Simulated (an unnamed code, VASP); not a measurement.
# Cross-check of GaAs between VASP and the unnamed code, part 2 of 2

One calculation is typed for both programs; each brings its own data sets. How far apart do they land? The cell is taken from a series of runs on this material, whose earlier steps may have relaxed, scaled, displaced or heated it; both programs get it as it stands.

VASP 6.6.1 and the unnamed code.

So far: Starting point; the unnamed code: relaxation of cell and atoms, PBEsol.

## 3. VASP: relaxation of cell and atoms, PBEsol

Level of this step: PBEsol; plane waves and PAW (As, Ga_d) (VASP).

The same cell, functional, mesh and smearing now go to VASP, with its own data sets.

Lines of VASP's logs that name or quote its potential files are left out.

INCAR reads:

```
SYSTEM = GaAs
PREC = Accurate
ENCUT = 500
EDIFF = 1E-07
NELM = 120
ISMEAR = -1
SIGMA = 0.02
LREAL = .FALSE.
ALGO = Normal
GGA = PS
NBANDS = 89
LORBIT = 11
LWAVE = .FALSE.
LCHARG = .FALSE.
ISIF = 3
IBRION = 2
NSW = 80
EDIFFG = -0.005
LASPH = .TRUE.
GGA_COMPAT = .FALSE.
NELMIN = 4
EFERMI = MIDGAP
KPAR = 4
```

POSCAR reads:

```
GaAs
1.0
    4.0000000000      0.0000000000      0.0000000000
   -2.0000000000      3.4641016200      0.0000000000
    0.0000000000      0.0000000000     26.1600000000
As Ga
8 8
Direct
    0.3333333433      0.6666666767      0.0937500000
    0.6666666767      0.3333333433      0.2187500000
    0.0000000100      0.0000000100      0.3437500000
    0.3333333433      0.6666666767      0.4687500000
    0.6666666767      0.3333333433      0.5937500000
    0.3333333433      0.6666666767      0.7187500000
    0.0000000100      0.0000000100      0.8437500000
    0.6666666767      0.3333333433      0.9687500000
    0.3333333433      0.6666666767      0.0000000000
    0.6666666767      0.3333333433      0.1250000000
    0.0000000100      0.0000000100      0.2500000000
    0.3333333433      0.6666666767      0.3750000000
    0.6666666767      0.3333333433      0.5000000000
    0.3333333433      0.6666666767      0.6250000000
    0.0000000100      0.0000000100      0.7500000000
    0.6666666767      0.3333333433      0.8750000000
```

KPOINTS reads:

```
Automatic mesh
0
Gamma
9 9 2
0 0 0
```

PAW data sets: As and Ga_d (PBE family, release 64).

On the command line:

```bash
> mpirun -np 4 vasp_std
```

Numbers of over 12 decimals in the logs are rounded to 6 here.

What it wrote:

```text
[banner, memory and clock lines left out]
running    4 mpi-ranks, on    1 nodes
 distrk:  each k-point on    1 cores,    4 groups
 distr:  one band on    1 cores,    1 groups

 POSCAR found type information on POSCAR AsGa
 POSCAR found :  2 types and      16 ions
|                                                                             |
|               ----> ADVICE to this user running VASP <----                  |
|                                                                             |
|     You enforced a specific xc type in the INCAR file but a different       |
|     [... a line on the potential file left out ...]
|     I HOPE YOU KNOW WHAT YOU ARE DOING!                                     |
|                                                                             |

 LDA part: xc-table for (Slater+PW92), standard interpolation
 POSCAR, INCAR and KPOINTS ok, starting setup
 FFT: planning ... GRIDC
 FFT: planning ... GRID_SOFT
 FFT: planning ... GRID
 WAVECAR not read
 entering main loop
       N       E                     dE             d eps       ncg     rms          rms(c)
DAV:   1     0.149614351654E+04    0.14961E+04   -0.59536E+04  4689   0.224E+03
DAV:   2     0.255769794050E+03   -0.12404E+04   -0.11863E+04  4368   0.662E+02
DAV:   3    -0.454588597687E+02   -0.30123E+03   -0.28219E+03  5296   0.209E+02
DAV:   4    -0.725568177321E+02   -0.27098E+02   -0.26545E+02  4898   0.601E+01
DAV:   5    -0.742567664988E+02   -0.16999E+01   -0.16914E+01  5830   0.160E+01    0.844E+00
DAV:   6    -0.729356286797E+02    0.13211E+01   -0.24780E+00  6098   0.134E+01    0.468E+00
DAV:   7    -0.726961634164E+02    0.23947E+00   -0.12627E+00  5223   0.372E+00    0.114E+00
DAV:   8    -0.726913803603E+02    0.47831E-02   -0.25170E-01  4851   0.391E+00    0.340E-01
DAV:   9    -0.726918867540E+02   -0.50639E-03   -0.39032E-02  5397   0.204E+00    0.131E-01
DAV:  10    -0.726924104326E+02   -0.52368E-03   -0.90186E-03  5241   0.991E-01    0.890E-02
DAV:  11    -0.726924776904E+02   -0.67258E-04   -0.14683E-03  5706   0.276E-01    0.695E-02
DAV:  12    -0.726925813605E+02   -0.10367E-03   -0.47142E-04  5090   0.279E-01    0.266E-02
DAV:  13    -0.726926453458E+02   -0.63985E-04   -0.16360E-04  4757   0.168E-01    0.152E-02
DAV:  14    -0.726926488457E+02   -0.34999E-05   -0.53394E-05  5269   0.538E-02    0.967E-03
DAV:  15    -0.726926491248E+02   -0.27904E-06   -0.10288E-05  5577   0.233E-02    0.716E-03
DAV:  16    -0.726926491642E+02   -0.39454E-07   -0.82586E-06  6013   0.750E-02    0.387E-03
DAV:  17    -0.726926494074E+02   -0.24313E-06   -0.33593E-06  5013   0.260E-02    0.313E-03
DAV:  18    -0.726926491159E+02    0.29142E-06   -0.72850E-07  3901   0.221E-02    0.210E-03
DAV:  19    -0.726926489380E+02    0.17789E-06   -0.27691E-07  3594   0.223E-02    0.112E-03
DAV:  20    -0.726926489158E+02    0.22250E-07   -0.24372E-07  3156   0.989E-03
   1 F= -.72692649E+02 E0= -.72692649E+02  d E =-.726926E+02
[... from here on, the cycles between the ionic steps are left out ...]
   2 F= -.72693826E+02 E0= -.72693826E+02  d E =-.117712E-02
   3 F= -.72693828E+02 E0= -.72693827E+02  d E =-.117868E-02
   4 F= -.72694140E+02 E0= -.72694140E+02  d E =-.312307E-03
   5 F= -.72694149E+02 E0= -.72694149E+02  d E =-.321596E-03
   6 F= -.72694263E+02 E0= -.72694263E+02  d E =-.114002E-03
   7 F= -.72694309E+02 E0= -.72694309E+02  d E =-.160082E-03
   8 F= -.72694304E+02 E0= -.72694304E+02  d E =-.154572E-03
   9 F= -.72694323E+02 E0= -.72694322E+02  d E =-.173406E-03
  10 F= -.72694322E+02 E0= -.72694322E+02  d E =-.173051E-03
  11 F= -.72694323E+02 E0= -.72694323E+02  d E =-.173708E-03
 curvature:  -0.31 expect dE=-0.121E-04 dE for cont linesearch -0.613E-08
 trial: gam= 0.20474 g(F)=  0.394E-04 g(S)=  0.969E-07 ort = 0.193E-05 (trialstep = 0.135E+01)
 search vector abs. value=  0.481E-04
 bond charge predicted
       N       E                     dE             d eps       ncg     rms          rms(c)
DAV:   1    -0.726943257518E+02   -0.28867E-05   -0.68293E-03  4937   0.279E-01    0.131E-02
DAV:   2    -0.726943490848E+02   -0.23333E-04   -0.25971E-04  5265   0.907E-02    0.689E-03
DAV:   3    -0.726943506138E+02   -0.15290E-05   -0.29627E-05  5745   0.528E-02    0.378E-03
DAV:   4    -0.726943504990E+02    0.11476E-06   -0.44630E-06  5423   0.478E-02    0.220E-03
DAV:   5    -0.726943507793E+02   -0.28028E-06   -0.43596E-06  6095   0.106E-02    0.812E-04
DAV:   6    -0.726943507592E+02    0.20082E-07   -0.88637E-08  2672   0.552E-03
  12 F= -.72694351E+02 E0= -.72694351E+02  d E =-.278581E-04
 trial-energy change:   -0.000028  1 .order   -0.000027   -0.000054    0.000000
 step:   1.3356(harm=  1.3341)  dis= 0.00093  next Energy=   -72.694351 (dE=-0.279E-04)
 reached required accuracy - stopping structural energy minimisation
```

Parts of OUTCAR (step 3):

```text
ion  position               nearest neighbor table
   1  0.333  0.667  0.094-  10 2.45  10 2.45  10 2.45   9 2.45
   2  0.667  0.333  0.219-  11 2.45  11 2.45  11 2.45  10 2.45
   3  0.000  0.000  0.344-  12 2.45  12 2.45  12 2.45  11 2.45
   4  0.333  0.667  0.469-  13 2.45  13 2.45  13 2.45  12 2.45
   5  0.667  0.333  0.594-  14 2.45  14 2.45  14 2.45  13 2.45
   6  0.333  0.667  0.719-  15 2.45  15 2.45  15 2.45  14 2.45
   7  0.000  0.000  0.844-  16 2.45  16 2.45  16 2.45  15 2.45
   8  0.667  0.333  0.969-   9 2.45   9 2.45   9 2.45  16 2.45
   9  0.333  0.667  0.000-   8 2.45   8 2.45   8 2.45   1 2.45
  10  0.667  0.333  0.125-   1 2.45   1 2.45   1 2.45   2 2.45
  11  0.000  0.000  0.250-   2 2.45   2 2.45   2 2.45   3 2.45
  12  0.333  0.667  0.375-   3 2.45   3 2.45   3 2.45   4 2.45
  13  0.667  0.333  0.500-   4 2.45   4 2.45   4 2.45   5 2.45
  14  0.333  0.667  0.625-   5 2.45   5 2.45   5 2.45   6 2.45
  15  0.000  0.000  0.750-   6 2.45   6 2.45   6 2.45   7 2.45
  16  0.667  0.333  0.875-   7 2.45   7 2.45   7 2.45   8 2.45

  LATTYP: Found a hexagonal cell.
 ALAT       =     4.0000000000
 C/A-ratio  =     6.5400000000

 Subroutine GETGRP returns: Found 12 space group operations
 (whereof  6 operations were pure point group operations)

The static configuration has the point symmetry C_3v.
 The point group associated with its full space group is C_6v.

 Found     24 irreducible k-points:

   k-points           NKPTS =     24   k-points in BZ     NKDIM =     24   number of bands    NBANDS=     89

   dimension x,y,z NGX =    30 NGY =   30 NGZ =  192
   dimension x,y,z NGXF=    60 NGYF=   60 NGZF=  384

   ENCUT  =  500.0 eV  36.75 Ry    6.06 a.u.   7.29  7.29 47.70*2*pi/ulx,y,z

   NELECT =     144.0000    total number of electrons

 k-points in reciprocal lattice and weights: Automatic mesh
   0.00000000  0.00000000  0.00000000       0.006
   0.11111111 -0.00000000  0.00000000       0.037
   0.22222222  0.00000000  0.00000000       0.037
   0.33333333  0.00000000  0.00000000       0.037
   0.44444444  0.00000000  0.00000000       0.037
   0.11111111  0.11111111  0.00000000       0.037
   0.22222222  0.11111111  0.00000000       0.074
   0.33333333  0.11111111  0.00000000       0.074
   0.44444444  0.11111111  0.00000000       0.037
[...]
0.33333333  0.22222222  0.50000000       0.074
   0.33333333  0.33333333  0.50000000       0.012

 average (electrostatic) potential at core
       1 -50.2425       2 -50.2636       3 -50.2621       4 -50.2516       5 -50.2425
       6 -50.2636       7 -50.2621       8 -50.2516       9 -66.2634      10 -66.2611
      11 -66.2703      12 -66.2728      13 -66.2634      14 -66.2611      15 -66.2703
      16 -66.2728

 E-fermi :   4.0036

 k-point     1 :       0.0000    0.0000    0.0000
  band No.  band energies     occupation
    ...
     68       3.5697      2.00000
     69       3.5697      2.00000
     70       3.7375      2.00000
     71       3.7852      1.99996
     72       3.7852      1.99996
     73       4.2058      0.00008
     74       4.6201      0.00000
     75       4.7071      0.00000
     76       4.8311      0.00000
     77       5.0926      0.00000
    ...

 k-point     2 :       0.1111   -0.0000    0.0000
  band No.  band energies     occupation
    ...
     68       3.0294      2.00000
     69       3.3579      2.00000
     70       3.3895      2.00000
     71       3.5702      2.00000
     72       3.6310      2.00000
     73       5.2974      0.00000
     74       5.5373      0.00000
     75       5.6148      0.00000
     76       5.7455      0.00000
     77       5.8371      0.00000
    ...

 k-point     3 :       0.2222    0.0000    0.0000
  band No.  band energies     occupation
    ...
     68       2.6206      2.00000
     69       2.9581      2.00000
     70       2.9743      2.00000
     71       3.1411      2.00000
     72       3.2518      2.00000
     73       5.3381      0.00000
     74       5.4884      0.00000
     75       5.7700      0.00000
     76       6.0343      0.00000
     77       6.1221      0.00000
    ...

  Total        0.0105938      0.0105938     -0.0417557      0.0000000      0.0000000     -0.0000000
  in kB        0.0467419      0.0467419     -0.1842338      0.0000000      0.0000000     -0.0000000
  external PRESSURE =      -0.0302500 kB  Pullay stress =       0.0000000 kB

  energy-cutoff  :      500.00
  volume of cell :      363.13
      direct lattice vectors                 reciprocal lattice vectors
     4.000762286  0.000000000  0.000000000     0.249952366  0.144310066  0.000000000
    -2.000381143  3.464761779  0.000000000     0.000000000  0.288620131 -0.000000000
    -0.000000000  0.000000000 26.196340222    -0.000000000 -0.000000000  0.038173271

 POSITION                                       TOTAL-FORCE (eV/Angst)
 -----------------------------------------------------------------------------------
      0.00000      2.30984      2.46217         0.000000     -0.000000     -0.000203
      2.00038      1.15492      5.73187         0.000000      0.000000      0.000491
      0.00000      0.00000      9.00248        -0.000000      0.000000     -0.001401
      0.00000      2.30984     12.27131        -0.000000      0.000000     -0.000642
      2.00038      1.15492     15.56034         0.000000     -0.000000     -0.000203
      0.00000      2.30984     18.83004        -0.000000      0.000000      0.000491
      0.00000      0.00000     22.10065         0.000000      0.000000     -0.001401
      2.00038      1.15492     25.36948         0.000000      0.000000     -0.000642
      0.00000      2.30984     26.19333        -0.000000      0.000000     -0.000466
      2.00038      1.15492      3.28202         0.000000      0.000000      0.000867
      0.00000      0.00000      6.55036        -0.000000      0.000000      0.000390
      0.00000      2.30984      9.82093         0.000000      0.000000      0.000965
      2.00038      1.15492     13.09516         0.000000     -0.000000     -0.000466
      0.00000      2.30984     16.38019        -0.000000     -0.000000      0.000867
      0.00000      0.00000     19.64853         0.000000     -0.000000      0.000390
      2.00038      1.15492     22.91910         0.000000     -0.000000      0.000965
 -----------------------------------------------------------------------------------
    total drift:                               -0.000040     -0.000069     -0.001172

  FREE ENERGIE OF THE ION-ELECTRON SYSTEM (eV)
  ---------------------------------------------------
  free  energy   TOTEN  =       -72.6943507592 eV

  energy  without entropy=      -72.6943505243  energy(sigma->0) =      -72.69435064

 reached required accuracy - stopping structural energy minimisation

 total charge
# of ion       s       p       d       tot
------------------------------------------
    1        1.213   1.585   0.031   2.829
    2        1.212   1.587   0.031   2.831
    3        1.213   1.587   0.031   2.831
    4        1.212   1.587   0.031   2.830
    5        1.213   1.585   0.031   2.829
    6        1.212   1.587   0.031   2.831
    7        1.213   1.587   0.031   2.831
    8        1.212   1.587   0.031   2.830
    9        0.884   0.794   9.993  11.670
   10        0.882   0.799   9.994  11.675
   11        0.884   0.799   9.993  11.676
   12        0.883   0.799   9.994  11.676
   13        0.884   0.794   9.993  11.670
   14        0.882   0.799   9.994  11.675
   15        0.884   0.799   9.993  11.676
   16        0.883   0.799   9.994  11.676
--------------------------------------------------
tot         16.764  19.076  80.196 116.036

[... 3 further parts left out ...]
```

The gap is read on the k-mesh alone, so it is an upper bound where the band edges lie off the mesh. The PAW data sets were made with PBE, which is usual practice but a small mismatch for other functionals. The run keeps the 12 symmetry operations of its start, so it cannot find a distortion of lower symmetry.

## 4. Side by side

Known differences besides the potentials themselves: the data sets hold 224 valence electrons in the unnamed code (on its PAW soft_1 files) and 144 in VASP; the cutoff is 600 eV in the unnamed code and 500 eV in VASP; the unnamed code makes its cores anew for this functional, VASP keeps those of its PBE data sets; the unnamed code adds a Pulay correction to the stress that steers its cell, VASP none. Total energies have different zeros and are not compared.

Compared:

| quantity | unnamed code | VASP | difference |
| --- | --- | --- | --- |
| volume (Å³) | 362.42 | 363.13 | -0.20 % |
| edge a after relaxation, in the typed setting (Å) | 3.998 | 4.001 | -0.06 % |
| edge c after relaxation, in the typed setting (Å) | 26.176 | 26.196 | -0.08 % |

## 5. Results

```yaml
difference_in_volume_relaxation_of_cell_and_atoms_pbesol: -0.20 %
```

**Reading.** The difference in volume is -0.20 % (relaxation of cell and atoms, PBEsol), within the 1.2 % picked in this series as the mark of a large difference, as far as the stopping tolerances let one tell. The data sets hold unlike numbers of valence electrons (224 in the unnamed code and 144 in VASP), so part of the differences may come from the potentials. VASP runs on this material, other cells and data sets included, that failed, so that no pair exists: relaxation of cell and atoms, PBEsol (timeout). Such differences can come from data sets, numerical settings and the points named under the comparisons, not from the functional's error against experiment.

[Lines on the potential files, build, host, timing and source positions are cut from VASP's logs without a mark.]

[Logs are printed without paths, hosts, clocks, repeated set-up lines and the standing remarks that a program may print on its own settings, such as how far it seeks lower states.]

[Hosts, paths, dates, database ids (printed as entryN), source tags and the programs' standing remarks are cut or masked in the printed files.]

[VASP runs that did not converge can be left out without a line of their own.]
